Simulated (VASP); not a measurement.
# MgBe3 (Pm-3m) in VASP: notebook

Runs on MgBe3. Level: PBEsol. Tasks: single point, relaxation of cell and atoms.

All numbers are computed with VASP 6.6.1; they aren't measurements. Logs are shortened: lines on timing, memory, paths and dates and some standing lists are left out, and cuts for length are marked.

### 1 The cell of the first run

The structure is cubic, space group Pm-3m (No. 221). The conventional cell has a = 3.582 Å, b = 3.582 Å, c = 3.582 Å, α = 90.00°, β = 90.00°, γ = 90.00°. Mg (site symmetry m-3m) has 12 Be at 2.53 Å within 3.3 Å. Within 3.3 Å of Be (site symmetry 4/mmm) lie 4 Mg at 2.53 Å and 8 Be at 2.53 Å.

### 2 Single point, PBEsol

File INCAR:

```
SYSTEM = MgBe3
ALGO     = Normal         ! electronic algorithm
EDIFF    = 1E-6           ! SCF threshold, eV
ENCUT    = 520            ! plane-wave cutoff, eV
GGA      = PS             ! functional
ISIF     = 2              ! what is computed and relaxed
ISMEAR   = -1             ! smearing method
LASPH    = .TRUE.         ! aspherical terms in the spheres
LCHARG   = .FALSE.        ! write CHGCAR
LREAL    = .FALSE.        ! projectors in reciprocal space
LWAVE    = .FALSE.        ! write WAVECAR
NBANDS   = 12             ! bands
NELM     = 80             ! most SCF steps
PREC     = Accurate       ! precision mode
SIGMA    = 0.05           ! smearing width, eV
```

File KPOINTS:

```
k-points
0
G
  7 7 7
  0 0 0
```

File POSCAR:

```
MgBe3
1.0
    3.5817516300      0.0000000000      0.0000000000
    0.0000000000      3.5817516300      0.0000000000
    0.0000000000      0.0000000000      3.5817516300
Mg Be
1 3
Direct
    0.0000000000      0.0000000000      0.0000000000
    0.0000000000      0.5000000000      0.5000000000
    0.5000000000      0.0000000000      0.5000000000
    0.5000000000      0.5000000000      0.0000000000
```

Potentials or basis: VASP PAW PBE potentials, release 64 (Mg, Be).

Started as:

```
cat potpaw_PBE.64/Mg/POTCAR potpaw_PBE.64/Be/POTCAR > POTCAR
mpirun -np 1 vasp_std > vasp.out
```

OUTCAR:

```text
SYSTEM = MgBe3
   EDIFF = 1E-6
   ENCUT = 520
   GGA = PS
   ISIF = 2
   ISMEAR = -1
   LASPH = .TRUE.
   LREAL = .FALSE.
   NELM = 80
   PREC = Accurate

 ion  position               nearest neighbor table
   1  0.000  0.000  0.000-   2 2.53   3 2.53   4 2.53   2 2.53   3 2.53   2 2.53   4 2.53   2 2.53
                             3 2.53   4 2.53   3 2.53   4 2.53
   2  0.000  0.500  0.500-   1 2.53   1 2.53   1 2.53   1 2.53
   3  0.500  0.000  0.500-   1 2.53   1 2.53   1 2.53   1 2.53
   4  0.500  0.500  0.000-   1 2.53   1 2.53   1 2.53   1 2.53

  LATTYP: Found a simple cubic cell.
 ALAT       =     3.5817516300

  Lattice vectors:

 A1 = (   3.5817516300,   0.0000000000,   0.0000000000)
 A2 = (   0.0000000000,   3.5817516300,   0.0000000000)
 A3 = (   0.0000000000,   0.0000000000,   3.5817516300)

Analysis of symmetry for initial positions (statically):
=====================================================================
 Subroutine PRICEL returns:
 Original cell was already a primitive cell.

 Routine SETGRP: Setting up the symmetry group for a
 simple cubic supercell.

 Subroutine GETGRP returns: Found 48 space group operations
 (whereof 48 operations were pure point group operations)
 out of a pool of 48 trial point group operations.

The static configuration has the point symmetry O_h .

Analysis of symmetry for dynamics (positions and initial velocities):
=====================================================================
 Subroutine PRICEL returns:
 Original cell was already a primitive cell.

 Routine SETGRP: Setting up the symmetry group for a
 simple cubic supercell.

 Subroutine GETGRP returns: Found 48 space group operations
 (whereof 48 operations were pure point group operations)
 out of a pool of 48 trial point group operations.

The dynamic configuration has the point symmetry O_h .

 Subroutine INISYM returns: Found 48 space group operations
 (whereof 48 operations are pure point group operations),
 and found     1 'primitive' translations

----------------------------------------------------------------------------------------

                                     Primitive cell

  volume of cell :      45.9501

  direct lattice vectors                    reciprocal lattice vectors
     3.581751630  0.000000000  0.000000000     0.279193005  0.000000000  0.000000000
     0.000000000  3.581751630  0.000000000     0.000000000  0.279193005  0.000000000
     0.000000000  0.000000000  3.581751630     0.000000000  0.000000000  0.279193005

  length of vectors
     3.581751630  3.581751630  3.581751630     0.279193005  0.279193005  0.279193005

  position of ions in fractional coordinates (direct lattice)
     0.000000000  0.000000000  0.000000000
     0.000000000  0.500000000  0.500000000
     0.500000000  0.000000000  0.500000000
     0.500000000  0.500000000  0.000000000

  ion indices of the primitive-cell ions
   primitive index   ion index
                 1           1
                 2           2
                 3           3
                 4           4

----------------------------------------------------------------------------------------

 KPOINTS: k-points

Automatic generation of k-mesh.
 Grid dimensions read from file:
 generate k-points for:    7    7    7

 Generating k-lattice:

  Cartesian coordinates                     Fractional coordinates (reciprocal lattice)
     0.039884715  0.000000000  0.000000000     0.142857143  0.000000000  0.000000000
     0.000000000  0.039884715  0.000000000     0.000000000  0.142857143  0.000000000
     0.000000000  0.000000000  0.039884715     0.000000000  0.000000000  0.142857143

  Length of vectors
     0.039884715  0.039884715  0.039884715

  Shift w.r.t. Gamma in fractional coordinates (k-lattice)
     0.000000000  0.000000000  0.000000000

 Subroutine IBZKPT returns following result:
 ===========================================

 Found     20 irreducible k-points:

 Following reciprocal coordinates:
            Coordinates               Weight
  0.000000  0.000000  0.000000      1.000000
  0.142857  0.000000  0.000000      6.000000
  0.285714  0.000000  0.000000      6.000000
  0.428571  0.000000  0.000000      6.000000
  0.142857  0.142857  0.000000     12.000000
  0.285714  0.142857  0.000000     24.000000
[... 12 lines left out ...]
  0.428571  0.428571  0.285714     24.000000
  0.428571  0.428571  0.428571      8.000000
   k-points           NKPTS =     20   k-points in BZ     NKDIM =     20   number of bands    NBANDS=     12
   number of dos      NEDOS =    301   number of ions     NIONS =      4
   total plane-waves  NPLWV =  21952
   dimension x,y,z NGX =    28 NGY =   28 NGZ =   28
   dimension x,y,z NGXF=    56 NGYF=   56 NGZF=   56
   ions per type =               1   3
   NGX,Y,Z   is equivalent  to a cutoff of  13.00, 13.00, 13.00 a.u.
   NGXF,Y,Z  is equivalent  to a cutoff of  25.99, 25.99, 25.99 a.u.
 SYSTEM =  MgBe3
   PREC   = accura    normal or accurate (medium, high low for compatibility)
   ISTART =      0    job   : 0-new  1-cont  2-samecut
   ICHARG =      2    charge: 1-file 2-atom 10-const
   ISPIN  =      1    spin polarized calculation?
   LNONCOLLINEAR =      F non collinear calculations
   LSORBIT =      F    spin-orbit coupling
   LASPH  =      T    aspherical Exc in radial PAW
   ENCUT  =  520.0 eV  38.22 Ry    6.18 a.u.   6.66  6.66  6.66*2*pi/ulx,y,z
   NELM   =     80;   NELMIN=  2; NELMDL= -5     # of ELM steps
   EDIFF  = 0.1E-05   stopping-criterion for ELM
   LREAL  =      F    real-space projection
   EDIFFG = 0.1E-04   stopping-criterion for IOM
   NSW    =      0    number of steps for IOM
   IBRION =     -1    ionic relax: 0-MD 1-quasi-New 2-CG
   NFREE  =      0    steps in history (QN), initial steepest desc. (CG)
   ISIF   =      2    stress and relaxation
   ISYM   =      2    0-nonsym 1-usesym 2-fastsym
   POTIM  = 0.5000    time-step for ionic-motion
   TEBEG  =    0.0;   TEEND  =   0.0 temperature during run
   PSTRESS=    0.0 pullay stress
   NELECT =       8.0000    total number of electrons
   NUPDOWN=      -1.0000    fix difference up-down
   EMIN   =  10.00;   EMAX   =-10.00  energy-range for DOS
   EFERMI =   0.00;   METHOD = LEGACY
   ISMEAR =    -1;   SIGMA  =   0.05  broadening in eV -4-tet -1-fermi 0-gaus
   EFERMI_NEDOS =   21; number of points for ismear=-14 and -15
   IALGO  =     38    algorithm
   IMIX   =      4    mixing-type and parameters
     AMIX     =   0.40;   BMIX     =  1.00
     AMIX_MAG =   1.60;   BMIX_MAG =  1.00
  volume/ion in A,a.u.               =      11.49        77.52
  Fermi-wavevector in a.u.,A,eV,Ry     =   0.914133  1.727461 11.369559  0.835639
  Thomas-Fermi vector in A             =   2.038725
   LORBIT       =      0    0 simple, 1 ext, 2 COOP (PROOUT), +10 PAW based schemes
   GGA     = PS    functional components
   LHFCALC =     F    Hartree Fock is set to
   AEXX    =    0.0000 exact exchange contribution
   IVDW    =     0    specifies the selected vdW correction
   LEPSILON=     F    determine dielectric tensor
   LRPA    =     F    only Hartree local field effects (RPA)
 non-spin polarized calculation
  energy-cutoff  :      520.00
  volume of cell :       45.95
 maximum number of plane-waves:      1259
 NGX is ok and might be reduce to    28
   NGX = 13   NGY = 13   NGZ = 13

 number of electron       8.0000000 magnetization

 Free energy of the ion-electron system (eV)
  ---------------------------------------------------
  ext. energy  EPLUGINS =         0.00000000
  ---------------------------------------------------
  free energy    TOTEN  =       -11.97338670 eV

  energy without entropy =      -11.96123753  energy(sigma->0) =      -11.96731211

 E-fermi :   4.7528     XC(G=0):  -9.8453

 val. band max:        4.7017331870   @ k =   0.4286   0.2857   0.2857
 cond. band min:       4.8935147113   @ k =   0.4286   0.4286   0.4286
 fundamental gap:      0.1917815242
 Fermi energy:         4.7527842101

 k-point     1 :       0.0000    0.0000    0.0000
  band No.  band energies     occupation
      1      -4.5563      2.00000
      2       3.6634      2.00000
      3       3.6634      2.00000
      4       3.6634      2.00000
      5       6.8633      0.00000
      6       6.8633      0.00000
      7       9.1295      0.00000
      8      11.9652      0.00000
      9      11.9652      0.00000
     10      11.9652      0.00000
     11      14.7003      0.00000
     12      14.7003      0.00000

 k-point     2 :       0.1429    0.0000    0.0000
  band No.  band energies     occupation
      1      -4.3540      2.00000
      2       2.3467      2.00000
      3       3.8723      2.00000
      4       3.8723      2.00000
      5       6.8811      0.00000
      6       7.7481      0.00000
      7      10.0767      0.00000
      8      11.0179      0.00000
      9      11.0179      0.00000
     10      11.7697      0.00000
     11      14.0784      0.00000
     12      14.0784      0.00000

 k-point     3 :       0.2857    0.0000    0.0000
  band No.  band energies     occupation
      1      -3.7490      2.00000
      2       0.3782      2.00000
      3       4.4864      1.99034
      4       4.4864      1.99034
      5       6.9233      0.00000
      6       8.3955      0.00000
      7       9.1130      0.00000
      8       9.1130      0.00000
      9      11.3735      0.00000
     10      12.8149      0.00000
     11      13.7420      0.00000
     12      14.1965      0.00000
[... 226 lines left out ...]
 k-point    19 :       0.4286    0.4286    0.2857
  band No.  band energies     occupation
      1      -0.2497      2.00000
      2       0.9749      2.00000
      3       1.1000      2.00000
      4       2.0709      2.00000
      5       4.6767      1.64139
      6       5.4723      0.00000
      7       6.2542      0.00000
      8       8.4196      0.00000
      9      14.9429      0.00000
     10      15.3810      0.00000
     11      15.9003      0.00000
     12      16.3036      0.00000

 k-point    20 :       0.4286    0.4286    0.4286
  band No.  band energies     occupation
      1       0.6015      2.00000
      2       1.5071      2.00000
      3       1.6919      2.00000
      4       1.6919      2.00000
      5       4.2077      1.99996
      6       4.2077      1.99996
      7       4.8935      0.11308
      8       6.9866      0.00000
      9      16.5888      0.00000
     10      16.6674      0.00000
     11      16.6674      0.00000
     12      17.1675      0.00000

------------------------ aborting loop because EDIFF is reached ----------------------------------------

  FORCE on cell =-STRESS in cart. coord.  units (eV):
  Direction    XX          YY          ZZ          XY          YZ          ZX
  --------------------------------------------------------------------------------------
  -------------------------------------------------------------------------------------
  Total       -0.3280605     -0.3280605     -0.3280605     -0.0000000     -0.0000000     -0.0000000
  in kB      -11.4387398    -11.4387398    -11.4387398     -0.0000000     -0.0000000     -0.0000000
  external PRESSURE =     -11.4387398 kB  Pullay stress =       0.0000000 kB

 VOLUME and BASIS-vectors are now :
 -----------------------------------------------------------------------------
  energy-cutoff  :      520.00
  volume of cell :       45.95
      direct lattice vectors                 reciprocal lattice vectors
     3.581751630  0.000000000  0.000000000     0.279193005  0.000000000  0.000000000
     0.000000000  3.581751630  0.000000000     0.000000000  0.279193005  0.000000000
     0.000000000  0.000000000  3.581751630     0.000000000  0.000000000  0.279193005

 POSITION                                       TOTAL-FORCE (eV/Angst)
 -----------------------------------------------------------------------------------
      0.00000      0.00000      0.00000         0.000000      0.000000      0.000000
      0.00000      1.79088      1.79088         0.000000      0.000000      0.000000
      1.79088      0.00000      1.79088         0.000000      0.000000      0.000000
      1.79088      1.79088      0.00000         0.000000      0.000000      0.000000
 -----------------------------------------------------------------------------------
    total drift:                               -0.000000      0.000000      0.000000

  FREE ENERGIE OF THE ION-ELECTRON SYSTEM (eV)
  ---------------------------------------------------
  free  energy   TOTEN  =       -11.9733866965 eV

  energy  without entropy=      -11.9612375299  energy(sigma->0) =      -11.96731211
```

Wall time 12 s (1 thread of Intel Xeon Platinum 8375C at 2.90GHz (Ice Lake), shared host); peak memory 0.15 GiB.

Results:

* Free energy: -11.9734 eV
* Pressure: -1.1 GPa
* Band gap on the k mesh: zero (band 4 reaches 5.40 eV, above the bottom of band 5 at 4.21 eV)

Caveat: the PAW data sets were made with another functional, which shifts forces and pressure a little.

### 3 Relaxation of cell and atoms, PBEsol

This run uses another cell than the first one, of 15.88 Å³/atom, 1.382 times its volume.

File INCAR:

```
SYSTEM = MgBe3
  PREC = Accurate
  ENCUT = 600
  EDIFF = 1E-6
  ISMEAR = -1
  SIGMA = 0.05
  LREAL = .False.
  LASPH = .True.
  NELM = 60
  ALGO = Normal
  ISIF = 3
  LWAVE = .False.
  LCHARG = .False.
  GGA = PS
  IBRION = 2
  NSW = 60
  EDIFFG = -0.01
```

File KPOINTS:

```
regular mesh
0
Gamma
  6 6 6
  0 0 0
```

File POSCAR:

```
MgBe3
1.0
    3.9900000000      0.0000000000      0.0000000000
    0.0000000000      3.9900000000      0.0000000000
    0.0000000000      0.0000000000      3.9900000000
Mg Be
1 3
Direct
    0.0000000000      0.0000000000      0.0000000000
    0.0000000000      0.5000000000      0.5000000000
    0.5000000000      0.0000000000      0.5000000000
    0.5000000000      0.5000000000      0.0000000000
```

Potentials or basis: VASP PAW PBE potentials, release 64 (Mg, Be).

Started as:

```
cat potpaw_PBE.64/Mg/POTCAR potpaw_PBE.64/Be/POTCAR > POTCAR
mpirun -np 1 vasp_std > vasp.out
```

It took 67 s on 1 thread of Intel Xeon Platinum 8375C at 2.90GHz (Ice Lake), shared host; peak memory 0.19 GiB.

Results (log left out):

```yaml
Free_energy: -11.9532 eV
Relaxed_volume: 11.29 Å³/atom
Relaxed_cell: a = 3.561 Å, b = 3.561 Å, c = 3.561 Å, α = 90.00°, β = 90.00°, γ = 90.00°
Space_group_after_relaxing_to_0.05_Å: Pm-3m (No. 221)
Energy_gained_by_relaxing: 284.0 meV/atom
Ionic_steps: 17
Pressure_after_relaxing: 0.0 GPa
Band_gap_on_the_k_mesh: zero (band 4 reaches 5.78 eV, above the bottom of band 5 at 4.06 eV)
```

The path:
```
step  energy change (eV)  largest force (eV/Å)  pressure (GPa)  volume (Å³)
   1              0.0000                0.0000          -15.36        63.52
   2             -0.9976                0.0000           -7.60        50.53
   3             -1.1330                0.0000           -1.34        45.93
   4             -1.1362                0.0000            0.16        45.08
   5             -1.1359                0.0000           -0.43        45.41
   6             -1.1359                0.0000           -0.42        45.41
   7             -1.1359                0.0000           -0.40        45.39
   8             -1.1359                0.0000           -0.40        45.39
   9             -1.1359                0.0000           -0.40        45.39
  10             -1.1359                0.0000           -0.40        45.39
  11             -1.1359                0.0000           -0.39        45.39
  12             -1.1359                0.0000           -0.39        45.39
  13             -1.1360                0.0000           -0.37        45.38
  14             -1.1360                0.0000           -0.35        45.36
  15             -1.1360                0.0000           -0.30        45.33
  16             -1.1361                0.0000           -0.19        45.28
  17             -1.1362                0.0000            0.02        45.16
```

Final structure:
```cif
data_structure
_symmetry_space_group_name_H-M 'P 1'
_symmetry_Int_Tables_number 1
_cell_length_a 3.5611
_cell_length_b 3.5611
_cell_length_c 3.5611
_cell_angle_alpha 90.000
_cell_angle_beta 90.000
_cell_angle_gamma 90.000
_cell_volume 45.16
loop_
_atom_site_label
_atom_site_type_symbol
_atom_site_fract_x
_atom_site_fract_y
_atom_site_fract_z
_atom_site_occupancy
Mg1 Mg 0.00000 0.00000 0.00000 1
Be1 Be 0.00000 0.50000 0.50000 1
Be2 Be 0.50000 0.00000 0.50000 1
Be3 Be 0.50000 0.50000 0.00000 1
```

Levels at points of the mesh, in eV from the Fermi level:
```
           k point  band 1  band 2  band 3  band 4  band 5  band 6  band 7  band 8
(0.00, 0.00, 0.00)   -9.58   -1.30   -1.30   -1.30    1.97    1.97    4.25    7.11
(0.50, 0.00, 0.00)   -7.11   -7.10    0.72    0.72    2.04    2.16    2.16    3.89
(0.50, 0.50, 0.00)   -5.00   -4.59   -4.59   -4.57    3.22    3.22    3.85    6.66
(0.50, 0.50, 0.50)   -3.63   -3.26   -3.26   -3.26   -0.99   -0.99   -0.99    1.49
```

Caveat: the volume moved by over 15 % at a fixed basis, so the end points are rough; the PAW data sets were made with another functional, which shifts forces and pressure a little.
